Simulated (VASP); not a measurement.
The cell holds one Be (hcp) (0 0 0 1) slab, with vacuum along c, ions free to move until forces fall under 0.03 eV/Å, no reconstruction beyond this cell, dipole correction on.

Consider the following.

```
Be
1.0
    2.26684     0.00000     0.00000
   -1.13342     1.96314     0.00000
    0.00000     0.00000    29.13747
Be
8
Cartesian
  1.13342   0.65438  10.06181
  0.00000   1.30876   8.22713
  1.13342   0.65438  13.66846
  0.00000   1.30876  11.86581
  1.13342   0.65438  17.27166
  0.00000   1.30876  15.46900
  1.13342   0.65438  20.91034
  0.00000   1.30876  19.07566
```

Calculation: PBE GGA, VASP's PBE PAW potentials (set 64) (plane waves; VASP). Settings: 400 eV cut-off, 14×14×1 Γ-centred mesh, first-order Methfessel-Paxton smearing of 0.10 eV, potentials Be.

Slab and bulk use different k-meshes, so the surface energy is good to a few per cent at best.

Problem. Predict its surface energy, work function, band gap (on the k-mesh).

Solution. 
```yaml
surface_energy: 1.73 J/m^2
work_function: 5.38 eV
band gap (on the k-mesh): none (metal, semimetal or under 0.01 eV)
```

The cell is a thin slab with vacuum, built from Be (hcp): (001) face.
